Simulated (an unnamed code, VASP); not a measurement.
# Cross-check of Ti2NO2 between VASP and the unnamed code, part 3 of 3

Aim: how closely do two programs agree when they are given the same cell, functional and k mesh? The cell is taken from a series of runs on this material, whose earlier steps may have relaxed, scaled, displaced or heated it; both programs get it as it stands.

VASP 6.6.1 and the unnamed code.

So far: Set-up; VASP: zone-centre phonons, PBEsol.

### Step 3. The unnamed code: zone-centre phonons, PBEsol

Level of this step: the unnamed code beside VASP: Kohn-Sham DFT, plane waves, PBEsol (unnamed code).

The unnamed code runs on its PAW soft_1 files.

The same cell, functional, mesh and smearing now go to the unnamed code, which takes its cutoff from its data sets.

input.yaml reads:

```yaml
crystal:
  lattice:
    - [2.9638609372, 0.0, 0.0]
    - [-1.4819304686, 2.5667788649, 0.0]
    - [0.0, 0.0, 32.6]
  atoms:
    - { symbol: "N", position: [0.0, 0.0, 0.3067484663] }
    - { symbol: Ti, position: [0.3333333333, 0.6666666667, 0.3451693486] }
    - { symbol: Ti, position: [0.6666666667, 0.3333333333, 0.2683275839] }
    - { symbol: O, position: [0.6666666667, 0.3333333333, 0.3741201157] }
    - { symbol: O, position: [0.3333333333, 0.6666666667, 0.2393768169] }
  periodic: [true, true, false]
kpoints:
  mp_grid: { grid: [18, 18, 1] }
hamiltonian:
  xc: pbesol
  pseudopotentials: { kind: paw, paw: { folder: soft_1 }, xc_functional: pbe }
scf:
  occupations: { method: methfessel_paxton, width: 0.2 }
output:
  eigenvalues: true
phonons:
  method: dfpt
```

Started as:

```bash
> dft run input.yaml --threads 4 --pin off --max-ram 16384MiB --backend cpu --events-out ev --progress --plain --runs-dir out
```

Numbers of over 12 decimals in the logs are rounded to 6 here.

What it wrote:

```text
Warning: crystal.symmetry: narrowed to the stabiliser of the run's FFT grids — unitary ops 12 → 6. A phonons.method: dfpt run fills in the rows of the dynamical matrix that it does not solve by its symmetry operations, which is exact only for operations that map its FFT grids onto themselves: filled in by any other, the frequencies could depend on the order in which like atoms are typed, or, by more than the grids' own error, on where the crystal sits among the grids' points. Excluded: 6 operations. The run can therefore solve more perturbations, solve them on more k-points, or both, and cost more. [rest of the remark cut]
Engine: dft, aarch64-unknown-linux-gnu
Pseudopotentials: kind: paw
Pseudopotential: N, paw, valence charge 5, recommended cutoff 420 eV (normal), soft_1/N.paw
Pseudopotential: Ti, paw, valence charge 12, recommended cutoff 420 eV (normal), soft_1/Ti.paw
Pseudopotential: O, paw, valence charge 6, recommended cutoff 420 eV (normal), soft_1/O.paw
Functional definition: PBEsol
  exchange = pbesol_x
  correlation = pbesol_c
Crystal: 5 atoms, lattice volume = 248.007 Å³
Basis set: ecut = 420 eV, 4729 PW (Γ), exchange–correlation on 40×40×450 points (8 copies of the dense FFT grid, shifted against one another)
Bands: 26, of which v1, the nominal top of the filled ones, is band 21 counted from 1 (20 counted from 0)
Symmetry: 12 space group operations
k-points: 91 of 324 (irreducible under 2 space group operations, time reversal used)
Non-local potential: N, projectors of the file, l = 0: 2, l = 1: 2, l = 2: 1
Non-local potential: Ti, projectors of the file, l = 0: 3, l = 1: 2, l = 2: 3, l = 3: 1
Non-local potential: O, projectors of the file, l = 0: 2, l = 1: 2, l = 2: 1
PAW form: soft (Blöchl's): semilocal exchange-correlation on the pseudo side does not see the compensation charge
PAW frozen core: N, regenerated for the run's functional, and the local potential with it (the file was generated under x = pbe(κ = 0.804, μ = 0.219515), c = pbe(β = 0.066725))
PAW frozen core: Ti, regenerated for the run's functional, and the local potential with it (the file was generated under x = pbe(κ = 0.804, μ = 0.219515), c = pbe(β = 0.066725))
PAW frozen core: O, regenerated for the run's functional, and the local potential with it (the file was generated under x = pbe(κ = 0.804, μ = 0.219515), c = pbe(β = 0.066725))
PAW one-centre angular grid: N, 110 points (default); XC on 64 Gauss nodes
PAW one-centre angular grid: Ti, 590 points (default); XC on 64 Gauss nodes
PAW one-centre angular grid: O, 110 points (default); XC on 64 Gauss nodes
Initial density: superposition of atomic densities (neutral atoms: chi_scale 0, normalization atom)
Initial wavefunctions: pseudopotential atomic-orbital guess
Functional: x = pbesol(κ = 0.804, μ = 0.123457), c = pbesol(β = 0.046)
SCF iter   1: F=—  HF=-6461.511291 eV  |F-HF|=—  |Δ(HF+E_count)|=         —  Δρ=9.49e-2  dr2=2.47e1  ethr=3.10e-3  ⟨swp⟩=9.4  Hψ=16400  notcnv=0
preconditioner: auto → LDOS  [metal: Δε(μ)=0.089 eV  Ē_g=11.865 eV  σ=0.200 eV  W_gap=0.36  n_scr=20 (ndim 8)  ℏωp=11.8 eV  f_vac=0.760  D(μ)=1.69/eV (n_scr^D=10)  β→1.0]
SCF iter   2: F=—  HF=-6460.077043 eV  |F-HF|=—  |Δ(HF+E_count)|=    1.43e0  S|Δr|=    0.00e0  Δρ=1.08e-1  dr2=2.68e1  ethr=3.10e-3  ⟨swp⟩=5.9  Hψ=8508  notcnv=0  defer=66
SCF iter   3: F=—  HF=-6455.574654 eV  |F-HF|=—  |Δ(HF+E_count)|=    4.50e0  S|Δr|=    0.00e0  Δρ=1.40e-2  dr2=5.86e-1  ethr=3.10e-3  ⟨swp⟩=5.2  Hψ=8378  notcnv=0
SCF iter   4: F=—  HF=-6455.466084 eV  |F-HF|=—  |Δ(HF+E_count)|=   1.09e-1  S|Δr|=    0.00e0  Δρ=5.18e-3  dr2=4.07e-2  ethr=1.43e-3  ⟨swp⟩=3.9  Hψ=6335  notcnv=0  defer=39
SCF iter   5: F=—  HF=-6455.457282 eV  |F-HF|=—  |Δ(HF+E_count)|=   8.80e-3  S|Δr|=    0.00e0  Δρ=1.89e-3  dr2=9.73e-3  ethr=9.92e-5  ⟨swp⟩=3.5  Hψ=5958  notcnv=0  defer=39
SCF iter   6: F=—  HF=-6455.456370 eV  |F-HF|=—  |Δ(HF+E_count)|=   9.12e-4  S|Δr|=    0.00e0  Δρ=2.54e-4  dr2=1.56e-4  ethr=2.37e-5  ⟨swp⟩=3.0  Hψ=4619  notcnv=0  defer=39
SCF iter   7: F=—  HF=-6455.456389 eV  |F-HF|=—  |Δ(HF+E_count)|=   1.84e-5  S|Δr|=    0.00e0  Δρ=1.49e-4  dr2=4.92e-5  ethr=3.81e-7  ⟨swp⟩=3.5  Hψ=5555  notcnv=0  defer=39
SCF iter   8: F=—  HF=-6455.456387 eV  |F-HF|=—  |Δ(HF+E_count)|=   2.05e-6  S|Δr|=    0.00e0  Δρ=1.25e-5  dr2=2.41e-7  ethr=1.20e-7  ⟨swp⟩=3.3  Hψ=5233  notcnv=0  defer=39
SCF iter   9: F=—  HF=-6455.456383 eV  |F-HF|=—  |Δ(HF+E_count)|=   4.15e-6  S|Δr|=    0.00e0  Δρ=9.38e-6  dr2=2.55e-7  ethr=5.88e-10  ⟨swp⟩=4.2  Hψ=6498  notcnv=0  defer=39
SCF iter  10: F=—  HF=-6455.456383 eV  |F-HF|=—  |Δ(HF+E_count)|=   2.28e-8  S|Δr|=    0.00e0  Δρ=1.20e-6  dr2=3.80e-9  ethr=5.88e-10  ⟨swp⟩=2.4  Hψ=3518  notcnv=0  defer=39
SCF iter  11: F=—  HF=-6455.456383 eV  |F-HF|=—  |Δ(HF+E_count)|=   9.83e-9  S|Δr|=    0.00e0  Δρ=5.84e-7  dr2=5.37e-10  ethr=9.28e-12  ⟨swp⟩=3.3  Hψ=5480  notcnv=0  defer=39
SCF iter  12: F=—  HF=-6455.456383 eV  |F-HF|=—  |Δ(HF+E_count)|=   1.34e-9  S|Δr|=    0.00e0  Δρ=1.60e-7  dr2=3.96e-11  ethr=1.31e-12  ⟨swp⟩=3.9  Hψ=5762  notcnv=0  defer=39
SCF iter  13: F=-6455.456383 eV  HF=-6455.456383 eV  |F-HF|=8.19e-12  |Δ(HF+E_count)|=  4.37e-11  S|Δr|=    0.00e0  Δρ=3.80e-8  dr2=2.58e-12  ethr=1.00e-12  ⟨swp⟩=16.7  Hψ=20397  notcnv=0
SCF 1 converged in 13 iterations: F = -6455.456383 eV  dr2 = 2.58e-12
  greatest PAW one-centre occupation: 0.998 electrons in one spin orbital (limit 2), on the Ti atom at site 2 (counted from 0), in its partial waves of l = 0
DFPT response loops at Γ: preconditioner auto → none (partly filled bands, converged f_vac=0.778); β = 0.50; Broyden in place of MSR1
SCF converged after 13 iterations
Stability not checked: this state was not tested for a lower state beside it, because cold or Methfessel-Paxton smearing, or corrected tetrahedra, fill the levels in a way that the test cannot read (fill_not_monotonic; see scf.lower_state_search)
Free energy (F): -6455.456383 eV
Harris-Foulkes:  -6455.456383 eV  (|F-HF|=8.19e-12)
Internal energy: -6455.447985 eV  (E = F + TS)
E sigma→0 (E₀):  -6455.454283 eV
Entropy (-TS):   -0.008398 eV (-1.680 meV/atom)
Fermi energy:    -5.821950 eV
--- Per-component energies (eV) ---
  E_band       = -1076.431288
  E_kinetic    = 1026.227218
  E_local      = -128757.806153  (includes V_loc(G=0)·N_el)
  E_nonlocal   = 260.349948
  E_hartree    = 63696.496764
  E_xc         = -433.290586
  E_vxc        = -549.731490  (∫ρ·V_xc dr)
  E_paw        = -2468.246307  (= ΣΔE_a)
  E_vpaw       = -448.466536  (= ΣTr[D̂ρ^β])
  E_aug_tail   = 0.002235  (compensation charges beyond the density's cutoff)
  E_ewald      = 60220.441454
  E_core_change = 0.377444  (= ΣΔE_core)
  E_smearing   = -0.008398  (= −TS)
  E_closure    = -0.000000  (closes the sum)
  Σ components = -6455.456383   (vs F -6455.456383, Δ=0.00e0)
--- Band table (eV; the first three rows and the last of 91) ---
  k-point 0: bands = [... 17 lower, -8.6229, -8.0855, -8.0855, -5.7904, -5.7904, -5.0033, -4.7943, -4.7943, ... 1 higher]
  k-point 1: bands = [... 17 lower, -8.5335, -8.3365, -8.2085, -5.7216, -5.6587, -5.1304, -4.7890, -4.6244, ... 1 higher]
  k-point 2: bands = [... 17 lower, -8.9591, -8.4948, -8.3593, -5.7279, -5.3688, -5.1145, -4.7419, -4.4008, ... 1 higher]
  k-point 90: bands = [... 17 lower, -9.9496, -9.7707, -9.4196, -5.5297, -4.7647, -4.4002, -4.0982, -3.8510, ... 1 higher]
--- Phonons (Γ-DFPT): 10 representative perturbations + reference, on 91 of 324 k-points (Σ response iterations 66) ---
  ASR residual: 6.305e-5 → 0.000e0 eV/Å²; symmetrization residual: 7.596e-6 eV/Å²
  The last average, over the group as it would stand without the narrowing to the FFT grids, took up to 1.201e-6 eV/Å² of the zone centre's force constants
  ASR residual per site (eV/Å²): 6.31e-5 4.36e-5 4.21e-5 2.99e-5 2.95e-5
  Γ frequencies (cm⁻¹): -108.41 -108.41 0.00 0.00 0.00 243.41 243.41 295.73 350.82 350.82 501.57 501.57 596.23 606.06 665.69
  non-analytic LO–TO correction: not included (Born effective charges unavailable; polar crystals: no LO–TO splitting at Γ)
```

The job ended after 4.3 min (4 threads of Arm Neoverse V1, shared host; peak memory 2.2 GiB).

In the SCF lines HF is the Harris–Foulkes energy and dr2 the Hartree energy of the density residual, in eV; the loop may stop once dr2 is under the threshold and the program's other checks hold. Hψ counts applications of the Hamiltonian.

### Step 4. Side by side

Known differences besides the potentials themselves: the unnamed code cuts the interaction across the vacuum, VASP repeats the sheet without a dipole correction; the cutoff is 420 eV in the unnamed code and 600 eV in VASP; the unnamed code makes its cores anew for this functional, VASP keeps those of its PBE data sets. Total energies have different zeros and are not compared.

Both answers:

```
                                                   quantity  unnamed   VASP  difference
optical mode 1 to 2 (imaginary, printed as negative) (cm⁻¹)  -108.4  -102.0        -6.4
                                 optical mode 3 to 4 (cm⁻¹)   243.4   246.9     -1.42 %
                                      optical mode 5 (cm⁻¹)   295.7   295.5     +0.09 %
                                 optical mode 6 to 7 (cm⁻¹)   350.8   356.4     -1.56 %
                                 optical mode 8 to 9 (cm⁻¹)   501.6   503.0     -0.29 %
                                     optical mode 10 (cm⁻¹)   596.2   602.3     -1.01 %
                                     optical mode 11 (cm⁻¹)   606.1   606.5     -0.07 %
                                     optical mode 12 (cm⁻¹)   665.7   669.8     -0.61 %
```

Modes are paired by rising frequency, not by their patterns, so a pair may set unlike modes beside each other; they are those without the splitting of longitudinal modes. Where the cell holds vacuum, a pressure given here is an average over it and none of the material.

### Step 5. Results

| Item | Value |
| --- | --- |
| r.m.s. difference of the optical zone-centre modes, each program's sorted by frequency (zone-centre phonons, PBEsol) | 4.3 cm⁻¹ |
| difference in optical mode 6 to 7 (zone-centre phonons, PBEsol) | -1.6 % |

**Reading.** The r.m.s. difference of the optical zone-centre modes, each program's sorted by frequency is 4.3 cm⁻¹ (zone-centre phonons, PBEsol). Among the rows given in per cent, the largest difference of the zone-centre phonons, PBEsol pair is in optical mode 6 to 7, -1.6 %. Such differences can come from data sets, numerical settings and the points named under the comparisons, not from the functional's error against experiment.

[Lines on the potential files, build, host, timing and source positions are cut from VASP's logs without a mark.]

[Logs are printed without paths, hosts, clocks, repeated set-up lines and the standing remarks that a program may print on its own settings, such as how far it seeks lower states.]

[Hosts, paths, dates, database ids (printed as entryN), source tags and the programs' standing remarks are cut or masked in the printed files.]

[VASP runs that did not converge can be left out without a line of their own.]
